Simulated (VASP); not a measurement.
VASP runs on NbAs (space group I4_1md) share one base input (PBE GGA, plane waves, VASP's PBE PAW potentials (set 64)) and change the settings named in each case.

INCAR:
```
! general
SYSTEM  = NbAs
PREC    = Accurate
ENCUT   = 300
LREAL   = .FALSE.
LASPH   = .TRUE.

! electronic loop
EDIFF   = 1E-6
NELM    = 100
ALGO    = Normal
LMAXMIX = 4

! smearing
ISMEAR  = 0
SIGMA   = 0.1

! functional
GGA     = PE

! ions
ISIF    = 2

! output
LWAVE   = .FALSE.
LCHARG  = .FALSE.
```

KPOINTS:
```
Automatic mesh
0
Gamma
9 9 9
0 0 0
```

File POSCAR:
```
NbAs
1
   -1.7622160000     1.7622160000     6.0036440000
    1.7622160000    -1.7622160000     6.0036440000
    1.7622160000     1.7622160000    -6.0036440000
Nb As
2 2
Direct
  0.7497200000   0.7497200000   0.0000000000
  0.4997200000   0.9997200000   0.5000000000
  0.1672800000   0.1672800000   0.0000000000
  0.9172800000   0.4172800000   0.5000000000
```

POTCAR, in this order: Nb_sv As (PBE.64 set). Program: vasp_std.

```
change                                                                                              E(σ→0) (eV/atom)  pressure (GPa)  largest force (eV/Å)    −TS (eV)
--------------------------------------------------------------------------------------------------  ----------------  --------------  --------------------  ----------
base run                                                                                                     -8.1098           -7.75                 0.013     -0.0051
EDIFF = 1E-09, ENCUT = 420, KPOINTS 13×13×13 Γ-centred mesh                                                  -8.1115           -7.49                 0.013     -0.0033
ENCUT = 150, SIGMA = 0.5, KPOINTS 8×8×8 Γ-centred mesh shifted by (0.5, 0.5, 0.5)                            -6.7385         -202.61                 0.009     -0.1097
EDIFF = 1E-04, ENCUT = 240, SIGMA = 0.272, KPOINTS 2×2×2 Γ-centred mesh shifted by (0.5, 0.5, 0.5)        (withheld)      (withheld)            (withheld)  (withheld)
EDIFF = 1E-03, ENCUT = 150, SIGMA = 0.2, KPOINTS 4×4×4 Γ-centred mesh shifted by (0.5, 0.5, 0.5)             -6.7154         -202.54                 0.003     -0.0276
EDIFF = 1E-03, ENCUT = 210, KPOINTS 4×4×4 Γ-centred mesh shifted by (0.5, 0.5, 0.5)                          -8.0587          -33.10                 0.006     -0.0118
```

Task: Fill in the missing entries.

Result: 
- EDIFF = 1E-04, ENCUT = 240, SIGMA = 0.272, KPOINTS 2×2×2 Γ-centred mesh shifted by (0.5, 0.5, 0.5), E(σ→0) (eV/atom): -7.9389
- EDIFF = 1E-04, ENCUT = 240, SIGMA = 0.272, KPOINTS 2×2×2 Γ-centred mesh shifted by (0.5, 0.5, 0.5), pressure (GPa): -11.67
- EDIFF = 1E-04, ENCUT = 240, SIGMA = 0.272, KPOINTS 2×2×2 Γ-centred mesh shifted by (0.5, 0.5, 0.5), largest force (eV/Å): 0.325
- EDIFF = 1E-04, ENCUT = 240, SIGMA = 0.272, KPOINTS 2×2×2 Γ-centred mesh shifted by (0.5, 0.5, 0.5), −TS (eV): -0.1552

Energies of different potentials or functionals have different zeros.

The structure comes from a computed database's NbAs entry; how it stands against other phases isn't given here. The cell was not relaxed at this level, its lattice was scaled by up to 2.5 %.
